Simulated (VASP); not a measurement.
# Vacuum and the quasiparticle gap of a sheet of GaS, part 3 of 5

Wanted: the quasiparticle gap of a sheet of GaS, and how far the repeats disturb it.

VASP 6.6.1, plane waves and PAW; the level of theory is named at each step.

So far, gap on the k-mesh (eV): step 4 (empty bands, box 12 Å) 2.75.

## 5. G0W0, box 12 Å, bands in the sums 248

This step: G0W0 on PBE; plane waves and PAW (Ga_d_GW, S_GW) (VASP 6.6.1).

One pass of GW corrects the levels to first order, with G and W from the starting orbitals.

INCAR reads:

```
SYSTEM = GaS
PREC = Accurate
ENCUT = 430
ISMEAR = 0
SIGMA = 0.01
LREAL = .FALSE.
GGA = PE
NBANDS = 248
ALGO = EVGW0
NELMGW = 1
ENCUTGW = 90
NOMEGA = 48
PRECFOCK = Fast
NBANDSGW = 32
LWAVE = .FALSE.
LCHARG = .FALSE.
```

POSCAR reads:

```
GaS
1.0
    3.4771060000      0.0000000000      0.0000000000
   -1.7385530000      3.0112621277      0.0000000000
    0.0000000000      0.0000000000     12.0000000000
Ga S
2 2
Direct
    0.3333333333      0.6666666667      0.6026872956
    0.3333333333      0.6666666667      0.3973127043
    0.6666666667      0.3333333333      0.6988557852
    0.6666666667      0.3333333333      0.3011442148
```

KPOINTS reads:

```
Automatic mesh
0
Gamma
9 9 1
0 0 0
```

Potentials, in the order of the species: Ga_d_GW and S_GW (PBE family, release 64).

The run is started by

```console
> mpirun -np 8 vasp_std
```

Output:

```text
[banner, memory and clock lines left out]
running    8 mpi-ranks, on    1 nodes
 distrk:  each k-point on    8 cores,    1 groups
 distr:  one band on    1 cores,    8 groups

 POSCAR found type information on POSCAR GaS
 POSCAR found :  2 types and       4 ions
 [... a notice as in an earlier step ...]

|                                                                             |
|           W    W    AA    RRRRR   N    N  II  N    N   GGGG   !!!           |
|           W    W   A  A   R    R  NN   N  II  NN   N  G    G  !!!           |
|           W    W  A    A  R    R  N N  N  II  N N  N  G       !!!           |
|           W WW W  AAAAAA  RRRRR   N  N N  II  N  N N  G  GGG   !            |
|           WW  WW  A    A  R   R   N   NN  II  N   NN  G    G                |
|           W    W  A    A  R    R  N    N  II  N    N   GGGG   !!!           |
|                                                                             |
|     The default for ENCUTGWSOFT is different in this version of VASP.       |
|     please manually set ENCUTGWSOFT =90 in the INCAR file.                  |
|                                                                             |

 LDA part: xc-table for (Slater+PW92), standard interpolation
 found WAVECAR, reading the header
 POSCAR, INCAR and KPOINTS ok, starting setup
 FFT: planning ... GRIDC
 FFT: planning ... GRID_SOFT
 FFT: planning ... GRID
 reading WAVECAR
 the WAVECAR file was read successfully
 initial charge from wavefunction
 available memory per node:    137.99 GB, setting MAXMEM to    141300

 The Fermi energy was updated, please check that it is located mid-gap
 values below the HOMO (VB) or above the LUMO (CB) will cause erroneous energies
 E-fermi :   1.2847

 calculate exact exchange contribution
 the WAVEDER file was read successfully
energies w=
    0.000    0.000    0.530    0.000    1.059    0.000    1.583    0.000
    2.101    0.000    2.612    0.000    3.114    0.000    3.608    0.000
    4.092    0.000    4.567    0.000    5.034    0.000    5.493    0.000
    5.946    0.000    6.393    0.000    6.836    0.000    7.277    0.000
    7.717    0.000    8.158    0.000    8.601    0.000    9.050    0.000
    9.506    0.000    9.971    0.000   10.449    0.000   10.943    0.000
   11.455    0.000   11.990    0.000   12.552    0.000   13.147    0.000
   13.780    0.000   14.461    0.000   15.197    0.000   15.999    0.000
   16.882    0.000   17.862    0.000   18.963    0.000   20.212    0.000
   21.648    0.000   23.321    0.000   25.302    0.000   27.690    0.000
   30.630    0.000   34.343    0.000   39.184    0.000   45.755    0.000
   55.171    0.000   69.759    0.000   95.301    0.000  151.269    0.000
 responsefunction array rank=     256
 LDA part: xc-table for (Slater+PW92), standard interpolation

 min. memory requirement per mpi rank    326.0 MB, per node   2607.8 MB

 allocating   6 responsefunctions rank=   256
 shmem allocating  48 responsefunctions rank=   256
 response function shared by NCSHMEM nodes    1
 Doing            6  frequencies on each core in blocks of           48
NQ=   1    0.0000    0.0000    0.0000,
|.........|.........|.........|.........|.........|.........|.........|.........
 performed        895000 updates of chi_q(r,r)
 total number of BLAS operations        458.47 Gflops
NQ=   2    0.1111   -0.0000    0.0000,
|.........|.........|.........|.........|.........|.........|.........|.........
 performed       2456000 updates of chi_q(r,r)
 total number of BLAS operations       1258.30 Gflops
NQ=   3    0.2222    0.0000    0.0000,
|.........|.........|.........|.........|.........|.........|.........|.........
 performed       4017000 updates of chi_q(r,r)
 total number of BLAS operations       2008.35 Gflops
NQ=   4    0.3333   -0.0000    0.0000,
|.........|.........|.........|.........|.........|.........|.........|.........
 performed       5578000 updates of chi_q(r,r)
 total number of BLAS operations       2716.15 Gflops
NQ=   5    0.4444    0.0000    0.0000,
|.........|.........|.........|.........|.........|.........|.........|.........
 performed       7139000 updates of chi_q(r,r)
 total number of BLAS operations       3435.90 Gflops
NQ=   6    0.1111    0.1111    0.0000,
|.........|.........|.........|.........|.........|.........|.........|.........
 performed       8843000 updates of chi_q(r,r)
 total number of BLAS operations       4267.96 Gflops
NQ=   7    0.2222    0.1111    0.0000,
|.........|.........|.........|.........|.........|.........|.........|.........
 performed      10833000 updates of chi_q(r,r)
 total number of BLAS operations       5177.55 Gflops
NQ=   8    0.3333    0.1111    0.0000,
|.........|.........|.........|.........|.........|.........|.........|.........
 performed      12823000 updates of chi_q(r,r)
 total number of BLAS operations       6117.85 Gflops
NQ=   9    0.4444    0.1111    0.0000,
|.........|.........|.........|.........|.........|.........|.........|.........
 performed      14527000 updates of chi_q(r,r)
 total number of BLAS operations       6929.82 Gflops
NQ=  10    0.2222    0.2222    0.0000,
|.........|.........|.........|.........|.........|.........|.........|.........
 performed      16231000 updates of chi_q(r,r)
 total number of BLAS operations       7721.95 Gflops
NQ=  11    0.3333    0.2222    0.0000,
|.........|.........|.........|.........|.........|.........|.........|.........
 performed      18221000 updates of chi_q(r,r)
 total number of BLAS operations       8654.52 Gflops
NQ=  12    0.3333    0.3333    0.0000,
|.........|.........|.........|.........|.........|.........|.........|.........
 performed      19290000 updates of chi_q(r,r)
 total number of BLAS operations       9211.10 Gflops
 resolving degeneracies of screened two electron integrals

 calculate QP shifts <psi_nk| G(iteration)W_0 |psi_nk>: iteration 1
 entering main loop
```

Wall time 3.1 min (8 MPI ranks of Intel Xeon Platinum 8559C (Emerald Rapids), shared host); peak memory 3 GiB.

From OUTCAR (step 5):

```text
   k-points           NKPTS =     12   k-points in BZ     NKDIM =     81   number of bands    NBANDS=    248

   NELECT =      38.0000    total number of electrons

 E-fermi :   1.2847

 QP shifts <psi_nk| G(iteration)W_0 |psi_nk>: iteration 1
 for sc-GW calculations column KS-energies equals QP-energies in previous step
 and V_xc(KS)=  KS-energies - (<T + V_ion + V_H > + <T+V_H+V_ion>^1  + <V_x>^1)
 k-point   1 :       0.0000    0.0000    0.0000
  band No.  KS-energies  QP-energies   sigma(KS)   V_xc(KS)     V^pw_x(r,r')   Z            occupation Imag(sigma)
    ...
     16      -0.3259      -0.9537     -14.6426     -13.8191     -16.4044       0.7623       2.0000       0.0582
     17      -0.2537      -1.0376     -12.6409     -11.6097     -14.2012       0.7602       2.0000       0.0556
     18      -0.2461      -0.8604     -14.7206     -13.9144     -16.4717       0.7620       2.0000       0.0577
     19      -0.2461      -0.8604     -14.7206     -13.9144     -16.4717       0.7620       2.0000       0.0577
     20       3.2872       4.0784     -10.4547     -11.4537      -6.9965       0.7920       0.0000      -0.0511
     21       4.4576       5.2088     -10.1096     -11.0563      -6.3308       0.7934       0.0000      -0.0615
     22       5.7127       5.7653      -3.3032      -3.3640      -1.2180       0.8637       0.0000      -0.0467
     23       6.0359       6.7706     -10.0279     -10.9815      -5.7796       0.7703       0.0000      -0.0955
    ...

 k-point   2 :       0.1111   -0.0000    0.0000
  band No.  KS-energies  QP-energies   sigma(KS)   V_xc(KS)     V^pw_x(r,r')   Z            occupation Imag(sigma)
    ...
     16      -1.1042      -1.7831     -14.2058     -13.3058     -16.1329       0.7542       2.0000       0.0662
     17      -0.5391      -1.1859     -14.5100     -13.6591     -16.3118       0.7601       2.0000       0.0595
     18      -0.4385      -1.0732     -14.6215     -13.7876     -16.4202       0.7611       2.0000       0.0591
     19      -0.1543      -0.9233     -12.7870     -11.7797     -14.3112       0.7635       2.0000       0.0537
     20       3.8321       4.6659     -10.7864     -11.8571      -7.2504       0.7788       0.0000      -0.0553
     21       4.8827       5.6252     -10.0152     -10.9606      -6.1636       0.7854       0.0000      -0.0701
     22       5.5264       6.0413      -8.0675      -8.7101      -4.6293       0.8012       0.0000      -0.0707
     23       6.0360       6.3113      -5.4372      -5.7684      -2.6137       0.8313       0.0000      -0.0659
    ...

[... 7 parts as in an earlier step ...]

[... 8 further parts left out ...]
```

Numbers from this step:

```yaml
quasiparticle_gap_on_the_mesh: 3.859 eV
smallest_direct_quasiparticle_gap_on_the_mesh: 4.538 eV
gap_of_the_starting_orbitals_on_the_mesh: 2.752 eV
```

GW takes the gap from 2.752 to 3.859 eV. The sheet keeps a typed, unrelaxed lattice constant, and the Coulomb interaction between its repeats isn't cut. Spin-orbit coupling is left out. The value holds for 248 bands, ENCUTGW = 90 eV and this mesh, and isn't shown to be converged in them.

## 6. Ground state with more vacuum, box 13.5 Å, height 13.5

This step: PBE; plane waves and PAW (Ga_d_GW, S_GW) (VASP 6.6.1).

The cell is made 13.5 Å high around the same sheet, and the chain is run again; the band count grows with the volume, so that the sums reach the same energy.

INCAR reads:

```
SYSTEM = GaS
PREC = Accurate
ENCUT = 430
EDIFF = 1E-08
NELM = 100
ISMEAR = 0
SIGMA = 0.01
LREAL = .FALSE.
ALGO = Normal
GGA = PE
NBANDS = 25
LORBIT = 11
LWAVE = .TRUE.
LCHARG = .FALSE.
KPAR = 8
```

POSCAR reads:

```
GaS
1.0
    3.4771060000      0.0000000000      0.0000000000
   -1.7385530000      3.0112621277      0.0000000000
    0.0000000000      0.0000000000     13.5000000000
Ga S
2 2
Direct
    0.3333333333      0.6666666667      0.5912775961
    0.3333333333      0.6666666667      0.4087224038
    0.6666666667      0.3333333333      0.6767606980
    0.6666666667      0.3333333333      0.3232393020
```

KPOINTS is that of step 5.

The run is started by

```console
> mpirun -np 8 vasp_std
```

Output:

```text
[... set-up lines as in an earlier step ...]
 entering main loop
       N       E                     dE             d eps       ncg     rms          rms(c)
DAV:   1     0.351031602404E+03    0.35103E+03   -0.17059E+04   608   0.142E+03
DAV:   2     0.210263851277E+02   -0.33001E+03   -0.32213E+03   713   0.394E+02
DAV:   3    -0.148234054933E+02   -0.35850E+02   -0.35526E+02   782   0.159E+02
DAV:   4    -0.169700347761E+02   -0.21466E+01   -0.21443E+01  1135   0.407E+01
DAV:   5    -0.170039366182E+02   -0.33902E-01   -0.33895E-01   886   0.423E+00    0.690E+00
DAV:   6    -0.165199251079E+02    0.48401E+00   -0.11570E+00   928   0.217E+01    0.392E+00
DAV:   7    -0.164764412801E+02    0.43484E-01   -0.47085E-01   751   0.420E+00    0.124E+00
DAV:   8    -0.164745043159E+02    0.19370E-02   -0.40789E-02   975   0.203E+00    0.216E-01
DAV:   9    -0.164735602046E+02    0.94411E-03   -0.10727E-02  1007   0.139E+00    0.742E-02
DAV:  10    -0.164734528850E+02    0.10732E-03   -0.15784E-03   934   0.565E-01    0.322E-02
DAV:  11    -0.164734852670E+02   -0.32382E-04   -0.49395E-04   894   0.377E-01    0.218E-02
DAV:  12    -0.164735788083E+02   -0.93541E-04   -0.18679E-04   747   0.209E-01    0.125E-02
DAV:  13    -0.164737244193E+02   -0.14561E-03   -0.49367E-05   890   0.570E-02    0.107E-02
DAV:  14    -0.164738311566E+02   -0.10674E-03   -0.40895E-05   723   0.817E-02    0.431E-03
DAV:  15    -0.164738351665E+02   -0.40099E-05   -0.30522E-06   854   0.214E-02    0.210E-03
DAV:  16    -0.164738372285E+02   -0.20620E-05   -0.18684E-06   900   0.115E-02    0.913E-04
DAV:  17    -0.164738374838E+02   -0.25525E-06   -0.23915E-07   998   0.437E-03    0.285E-04
DAV:  18    -0.164738375899E+02   -0.10614E-06   -0.38717E-08   631   0.959E-04    0.104E-04
DAV:  19    -0.164738375806E+02    0.93123E-08   -0.26680E-09   575   0.709E-04
   1 F= -.16473838E+02 E0= -.16473838E+02  d E =-.129581E-54
 writing wavefunctions
```

Elapsed: 7 s, on 8 MPI ranks; peak memory 2 GiB; 50 s of CPU time.

From OUTCAR (step 6):

```text
   ENCUT  =  430.0 eV  31.60 Ry    5.62 a.u.   5.88  5.88 22.83*2*pi/ulx,y,z

   NELECT =      38.0000    total number of electrons

 E-fermi :  -0.6850

 k-point     1 :       0.0000    0.0000    0.0000
  band No.  band energies     occupation
    ...
     15      -1.0325      2.00000
     16      -1.0325      2.00000
     17      -0.9533      2.00000
     18      -0.9527      2.00000
     19      -0.9527      2.00000
     20       2.5582      0.00000
     21       3.7543      0.00000
     22       5.0263      0.00000
     23       5.3295      0.00000
     24       5.3295      0.00000
    ...

  Total        3.3544944      3.3544944      0.0294023      0.0000000      0.0000000      0.0000000
  in kB       38.0222130     38.0222130      0.3332669      0.0000000      0.0000000      0.0000000
  external PRESSURE =      25.4592310 kB  Pullay stress =       0.0000000 kB

 POSITION                                       TOTAL-FORCE (eV/Angst)
 -----------------------------------------------------------------------------------
     -0.00000      2.00751      7.98225         0.000000     -0.000000     -0.009875
     -0.00000      2.00751      5.51775         0.000000     -0.000000      0.009875
      1.73855      1.00375      9.13627        -0.000000      0.000000      0.036449
      1.73855      1.00375      4.36373        -0.000000      0.000000     -0.036449
 -----------------------------------------------------------------------------------
    total drift:                                0.000016     -0.000009      0.000001

  FREE ENERGIE OF THE ION-ELECTRON SYSTEM (eV)
  ---------------------------------------------------
  free  energy   TOTEN  =       -16.4738375806 eV

  energy  without entropy=      -16.4738375806  energy(sigma->0) =      -16.47383758

[... 4 parts as in an earlier step ...]

[... 12 further parts left out ...]
```

Numbers from this step:

```
free energy (TOTEN)            : -16.47 eV
Fermi energy                   : -0.685 eV
gap on the k-mesh              : 2.749 eV
least direct gap on the k-mesh : 3.350 eV
```

## 7. Empty bands, box 13.5 Å, height 13.5

The empty bands are made again, for the run that follows.

INCAR reads:

```
SYSTEM = GaS
PREC = Accurate
ENCUT = 430
ISMEAR = 0
SIGMA = 0.01
LREAL = .FALSE.
GGA = PE
NBANDS = 280
ALGO = Exact
NELM = 1
LWAVE = .TRUE.
LCHARG = .FALSE.
LOPTICS = .TRUE.
NEDOS = 1000
CSHIFT = 0.1
```

POSCAR is that of step 6.

KPOINTS is that of step 6.

The run is started by

```console
> mpirun -np 8 vasp_std
```

Output:

```text
[banner, memory and clock lines left out]
running    8 mpi-ranks, on    1 nodes
[...]
[... a notice as in an earlier step ...]

 LDA part: xc-table for (Slater+PW92), standard interpolation
 found WAVECAR, reading the header
  number of bands has changed, file:    25 present:   280
  trying to continue reading WAVECAR, but it might fail
 POSCAR, INCAR and KPOINTS ok, starting setup
[...]
reading WAVECAR
 random initialization beyond band           25
 the WAVECAR file was read successfully
 initial charge from wavefunction
 entering main loop
       N       E                     dE             d eps       ncg     rms          rms(c)
DIA:   1    -0.164738375743E+02   -0.16474E+02    0.00000E+00     0   0.000E+00
   1 F= -.16473838E+02 E0= -.16473838E+02  d E =-.694423E-30
 writing wavefunctions
 optical routines
 imaginary and real dielectric function
 recalculating local potential from charge density
 direction            1
 direction            2
 direction            3
```

Elapsed: 52 s, on 8 MPI ranks; peak memory 3.8 GiB; 6.7 min of CPU time.

OUTCAR, selected parts (step 7):

```text
  Total        3.3552436      3.3552436      0.0303250      0.0000000     -0.0000000      0.0000000
  in kB       38.0307049     38.0307049      0.3437252      0.0000000     -0.0000000      0.0000000
  external PRESSURE =      25.4683784 kB  Pullay stress =       0.0000000 kB

 POSITION                                       TOTAL-FORCE (eV/Angst)
 -----------------------------------------------------------------------------------
     -0.00000      2.00751      7.98225         0.000000      0.000000     -0.009861
     -0.00000      2.00751      5.51775         0.000000      0.000000      0.009861
      1.73855      1.00375      9.13627        -0.000000      0.000000      0.036430
      1.73855      1.00375      4.36373        -0.000000      0.000000     -0.036430
 -----------------------------------------------------------------------------------
    total drift:                                0.000016     -0.000009      0.000001

  FREE ENERGIE OF THE ION-ELECTRON SYSTEM (eV)
  ---------------------------------------------------
  free  energy   TOTEN  =       -16.4738375743 eV

  energy  without entropy=      -16.4738375743  energy(sigma->0) =      -16.47383757

[... 1 part as in an earlier step ...]

[... 2 further parts left out ...]
[key lines of the parts left out:]
E-fermi :  -0.7154
```

WAVECAR now holds 280 bands for 38 electrons.

(Part 3 of 5 ends here.)

[Lines on the potential files, build, host, timing and source positions are cut from VASP's logs without a mark.]

[Logs are printed without paths, hosts, clocks, repeated set-up lines and the standing remarks that a program may print on its own settings, such as how far it seeks lower states.]

[Hosts, paths, dates, database ids (printed as entryN), source tags and the programs' standing remarks are cut or masked in the printed files.]

[Pressures printed for these runs are not shown converged in the cutoff: they can be off by several GPa and have the wrong sign.]

[In band tables of VASP the shares of atoms and orbitals are scaled to a sum of 1 inside the atoms' spheres.]
